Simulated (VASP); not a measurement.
Data:

```yaml
crystal:
  lattice:
    - [1.82698, -2.99198, 0.00000]
    - [1.82698, 2.99198, 0.00000]
    - [0.00000, 0.00000, 5.72536]
  atoms:
    - { symbol: Er, position: [0.33333, 0.66667, 0.25000] }
    - { symbol: Er, position: [0.69315, 0.35982, 0.75000] }
```

The numbers are results of PBE GGA, VASP's PBE PAW potentials (set 64) (plane waves; VASP 6.6.1), not measurements. Settings: 400 eV cut-off, 11×11×6 Γ-centred mesh, first-order Methfessel-Paxton smearing of 0.10 eV, potentials Er_3.

The 4f electrons are frozen in the core of the lanthanide potential, so 4f levels, which can set the real gap, and their magnetism are missing.

Problem. Estimate the energy per atom (σ→0), largest force, band gap (on the k-mesh) with the smallest direct gap where there is one.

Solution. 
```
Quantity                                                    Result
------------------------  ----------------------------------------
band gap (on the k-mesh)  none (metal, semimetal or under 0.01 eV)
energy per atom (σ→0)                               -4.480 eV/atom
largest force                                           0.129 eV/Å
```

The absolute energy has meaning only against runs of the same code, potentials and settings.

The compound is Er in the hcp structure. The cell was not relaxed at this level, atoms are displaced from their ideal sites.
